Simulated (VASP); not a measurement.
# AlBAs2 (P-4m2) in VASP: notebook, part 2 of 2

VASP 6.6.1. Earlier steps stand in the parts before.

## 3. Single point, r2SCAN

Contents of POSCAR:

```
AlBAs2
1.0
    3.6608835458      0.0000000000      0.0000000000
    0.0000000000      3.6608835458      0.0000000000
    0.0000000000      0.0000000000      5.4129837943
B As Al
1 2 1
Direct
    0.0000000000      0.0000000000      0.0000000000
    0.0000000000      0.5000000000      0.2128693900
    0.5000000000      0.0000000000      0.7871306100
    0.5000000000      0.5000000000      0.5000000000
```

Contents of INCAR.step1:

```
PREC = Accurate
ENCUT = 520
ISMEAR = 0
SIGMA = 0.01
LREAL = False
LASPH = True
NELM = 100
NBANDS = 16
GGA = PE
ALGO = Normal
EDIFF = 1E-4
LWAVE = True
LCHARG = False
```

Contents of INCAR.step2:

```
PREC = Accurate
ENCUT = 520
EDIFF = 1E-6
ISMEAR = 0
SIGMA = 0.01
LREAL = False
LASPH = True
NELM = 100
ALGO = Normal
ISIF = 2
LWAVE = False
LCHARG = True
METAGGA = R2SCAN
LMIXTAU = True
LELF = True
LVHAR = True
NBANDS = 16
ISTART = 1
```

Contents of KPOINTS:

```
Automatic mesh
0
Gamma
  4 4 2
```

Potentials or basis: VASP PAW PBE potentials, release 64 (B, As, Al).

On the command line:

```bash
$ cat potpaw_PBE.64/B/POTCAR potpaw_PBE.64/As/POTCAR potpaw_PBE.64/Al/POTCAR > POTCAR
$ cp INCAR.step1 INCAR
$ mpirun -np 1 vasp_std > vasp.out
$ cp INCAR.step2 INCAR
$ mpirun -np 1 vasp_std > vasp.out
```

OUTCAR:

```text
PREC = Accurate
   ENCUT = 520
   EDIFF = 1E-6
   ISMEAR = 0
   LREAL = False
   LASPH = True
   NELM = 100
   ISIF = 2
   METAGGA = R2SCAN
   ISTART = 1

 ion  position               nearest neighbor table
   1  0.000  0.000  0.000-   2 2.16   3 2.16   2 2.16   3 2.16
   2  0.000  0.500  0.213-   1 2.16   1 2.16   4 2.40   4 2.40
   3  0.500  0.000  0.787-   1 2.16   1 2.16   4 2.40   4 2.40
   4  0.500  0.500  0.500-   2 2.40   3 2.40   3 2.40   2 2.40

  LATTYP: Found a simple tetragonal cell.
 ALAT       =     3.6608835458
 C/A-ratio  =     1.4786003779

  Lattice vectors:

 A1 = (   3.6608835458,   0.0000000000,   0.0000000000)
 A2 = (   0.0000000000,   3.6608835458,   0.0000000000)
 A3 = (   0.0000000000,   0.0000000000,   5.4129837943)

Analysis of symmetry for initial positions (statically):
=====================================================================
 Subroutine PRICEL returns:
 Original cell was already a primitive cell.

 Routine SETGRP: Setting up the symmetry group for a
 simple tetragonal supercell.

 Subroutine GETGRP returns: Found  8 space group operations
 (whereof  8 operations were pure point group operations)
 out of a pool of 16 trial point group operations.

The static configuration has the point symmetry D_2d.

Analysis of symmetry for dynamics (positions and initial velocities):
=====================================================================
 Subroutine PRICEL returns:
 Original cell was already a primitive cell.

 Routine SETGRP: Setting up the symmetry group for a
 simple tetragonal supercell.

 Subroutine GETGRP returns: Found  8 space group operations
 (whereof  8 operations were pure point group operations)
 out of a pool of 16 trial point group operations.

The dynamic configuration has the point symmetry D_2d.

[... 106 lines left out ...]
   IALGO  =     38    algorithm
   IMIX   =      4    mixing-type and parameters
     AMIX     =   0.40;   BMIX     =  1.00
     AMIX_MAG =   1.60;   BMIX_MAG =  1.00
  volume/ion in A,a.u.               =      18.14       122.39
  Fermi-wavevector in a.u.,A,eV,Ry     =   0.989112  1.869150 13.311148  0.978342
  Thomas-Fermi vector in A             =   2.120687
   LORBIT       =      0    0 simple, 1 ext, 2 COOP (PROOUT), +10 PAW based schemes
   METAGGA = R2SCAN    functional components
   LHFCALC =     F    Hartree Fock is set to
   AEXX    =    0.0000 exact exchange contribution
   IVDW    =     0    specifies the selected vdW correction
   LEPSILON=     F    determine dielectric tensor
   LRPA    =     F    only Hartree local field effects (RPA)
 non-spin polarized calculation
 Gauss-broadening in eV      SIGMA  =   0.01
  energy-cutoff  :      520.00
  volume of cell :       72.55
 maximum number of plane-waves:      2004
 NGX is ok and might be reduce to    28
   NGX = 13   NGY = 13   NGZ = 21

 number of electron      16.0000000 magnetization

 Free energy of the ion-electron system (eV)
  ---------------------------------------------------
  ext. energy  EPLUGINS =         0.00000000
  ---------------------------------------------------
  free energy    TOTEN  =       -43.89576214 eV

  energy without entropy =      -43.89576214  energy(sigma->0) =      -43.89576214

 E-fermi :   5.1549     XC(G=0): -10.1357

 val. band max:        5.0820225394   @ k =   0.0000   0.0000   0.0000
 cond. band min:       6.0371301854   @ k =   0.5000   0.0000   0.5000
 fundamental gap:      0.9551076460
 Fermi energy:         5.1548624758

 k-point     1 :       0.0000    0.0000    0.0000
  band No.  band energies     occupation
      1      -9.3584      2.00000
      2      -6.2362      2.00000
      3      -2.5653      2.00000
      4       1.3992      2.00000
      5       1.3992      2.00000
      6       4.6198      2.00000
[... 205 lines left out ...]
      3      -3.4521      2.00000
      4      -0.5186      2.00000
      5       0.3583      2.00000
      6       0.4131      2.00000
[... 8 lines left out ...]
     15      10.9992      0.00000
     16      11.4853      0.00000

------------------------ aborting loop because EDIFF is reached ----------------------------------------

  FORCE on cell =-STRESS in cart. coord.  units (eV):
  Direction    XX          YY          ZZ          XY          YZ          ZX
  --------------------------------------------------------------------------------------
  -------------------------------------------------------------------------------------
  Total        0.2854932      0.2854932     -0.2637931      0.0000000      0.0000000     -0.0000000
  in kB        6.3051844      6.3051844     -5.8259322      0.0000000      0.0000000     -0.0000000
  external PRESSURE =       2.2614789 kB  Pullay stress =       0.0000000 kB

 VOLUME and BASIS-vectors are now :
 -----------------------------------------------------------------------------
  energy-cutoff  :      520.00
  volume of cell :       72.55
      direct lattice vectors                 reciprocal lattice vectors
     3.660883546  0.000000000  0.000000000     0.273158102  0.000000000  0.000000000
     0.000000000  3.660883546  0.000000000     0.000000000  0.273158102  0.000000000
     0.000000000  0.000000000  5.412983794     0.000000000  0.000000000  0.184740993

 POSITION                                       TOTAL-FORCE (eV/Angst)
 -----------------------------------------------------------------------------------
      0.00000      0.00000      0.00000        -0.000000      0.000000      0.000000
      0.00000      1.83044      1.15226         0.000000     -0.000000     -0.013569
      1.83044      0.00000      4.26073         0.000000      0.000000      0.013569
      1.83044      1.83044      2.70649         0.000000      0.000000      0.000000
 -----------------------------------------------------------------------------------
    total drift:                               -0.000000      0.000000      0.000000

  FREE ENERGIE OF THE ION-ELECTRON SYSTEM (eV)
  ---------------------------------------------------
  free  energy   TOTEN  =       -43.8957621441 eV

  energy  without entropy=      -43.8957621441  energy(sigma->0) =      -43.89576214
```

Run time: 35 s. Hardware: 1 thread of Intel Xeon Platinum 8488C (Sapphire Rapids), shared host; peak memory 0.18 GiB.

What came out:

```
Free energy            : -43.8958 eV
Pressure               : 0.2 GPa
Largest force          : 0.014 eV/Å
Band gap on the k mesh : 0.96 eV, indirect (least direct gap 1.02 eV)
```

Forces in eV/Å, atoms in the order of the input:
```
B    0.000  0.000  0.000
As   0.000  0.000 -0.014
As   0.000  0.000  0.014
Al   0.000  0.000  0.000
```

Stress tensor (GPa, compression positive):
```
 0.63  0.00  0.00
 0.00  0.63  0.00
 0.00  0.00 -0.58
```

Caveat: the k points lie up to 0.58 Å⁻¹ apart; the PAW data sets were made with another functional, which shifts forces and pressure a little.

## 4. Single point, HSE06

POSCAR is that of step 3.

Contents of INCAR.step1:

```
SYSTEM = AlBAs2
PREC = Accurate
ENCUT = 520
EDIFF = 1E-5
ISMEAR = 0
SIGMA = 0.01
LREAL = .False.
LASPH = .True.
NELM = 100
ALGO = Normal
ISIF = 2
LWAVE = .True.
NBANDS = 16
GGA = PE
```

Contents of INCAR.step2:

```
SYSTEM = AlBAs2
PREC = Accurate
ENCUT = 520
EDIFF = 1E-7
ISMEAR = 0
SIGMA = 0.01
LREAL = .False.
LASPH = .True.
NELM = 100
ALGO = Normal
ISIF = 2
LWAVE = .False.
LCHARG = .True.
GGA = PE
LHFCALC = .True.
HFSCREEN = 0.2079
PRECFOCK = Normal
LELF = .True.
LVHAR = .True.
NBANDS = 16
ISTART = 1
```

Contents of KPOINTS:

```
Automatic mesh
0
Gamma
  4 4 2
  0 0 0
```

On the command line:

```bash
$ cat potpaw_PBE.64/B/POTCAR potpaw_PBE.64/As/POTCAR potpaw_PBE.64/Al/POTCAR > POTCAR
$ cp INCAR.step1 INCAR
$ mpirun -np 1 vasp_std > vasp.out
$ cp INCAR.step2 INCAR
$ mpirun -np 1 vasp_std > vasp.out
```

Wall time 5.4 min (1 thread of Intel Xeon Platinum 8488C (Sapphire Rapids), shared host); peak memory 0.28 GiB.

The run converged. Its results:

| Item | Value |
| --- | --- |
| Free energy | -23.1672 eV |
| Pressure | -0.5 GPa |
| Largest force | 0.129 eV/Å |
| Band gap on the k mesh | 1.44 eV, indirect (least direct gap 1.45 eV) |

Forces on the atoms (eV/Å):
```
B    0.000  0.000  0.000
As   0.000  0.000 -0.129
As   0.000  0.000  0.129
Al   0.000  0.000  0.000
```

Stress tensor (GPa, compression positive):
```
-0.10  0.00  0.00
 0.00 -0.10  0.00
 0.00  0.00 -1.24
```

Levels at points of the mesh, in eV from the valence-band top:
```tsv
k point	band 4	band 5	band 6	band 7	band 8	band 9	band 10	band 11	band 12	band 13
(0.00, 0.00, 0.00)	-3.83	-3.83	-0.43	0.00	0.00	1.45	1.53	4.02	4.08	4.12
(0.50, 0.00, 0.00)	-5.66	-5.07	-4.19	-2.66	-0.82	2.90	4.49	5.05	6.02	6.69
(0.50, 0.50, 0.00)	-6.79	-4.15	-3.82	-3.82	-3.18	1.54	1.54	1.87	2.18	10.24
(0.00, 0.00, 0.50)	-4.19	-3.45	-3.45	-1.16	-1.16	1.90	2.25	4.25	5.08	6.43
(0.50, 0.00, 0.50)	-7.69	-2.60	-1.89	-1.85	-0.72	1.44	3.18	4.30	5.00	5.15
(0.50, 0.50, 0.50)	-5.99	-4.91	-4.89	-4.53	-4.53	4.80	4.80	4.90	6.21	6.32
```

Caveat: the k points lie up to 0.58 Å⁻¹ apart; the PAW data sets were made with another functional, which shifts forces and pressure a little. A k mesh can miss the band edges.

## 5. Overview

```csv
level,grid for exact exchange (PRECFOCK),screening parameter,gap on the mesh (eV),pressure (GPa),largest force (eV/Å)
PBE,-,-,0.69,2.4,0.17
r2SCAN,-,-,0.96,0.2,0.01
HSE06,Normal,0.2079 1/Å,1.44,-0.5,0.13
```

Alike in all rows: task single point; potentials or basis VASP PAW PBE potentials, release 64 (B, As, Al); no spin polarisation; cell as given; k mesh 4 × 4 × 2; cutoff (eV) 520; smearing gaussian 0.01 eV.

Caveats: all runs use coarse meshes; the PAW data sets were made with another functional, which shifts forces and pressure a little (some runs).

Total energies depend on the potentials used, so only differences within one code and one set of settings carry meaning.
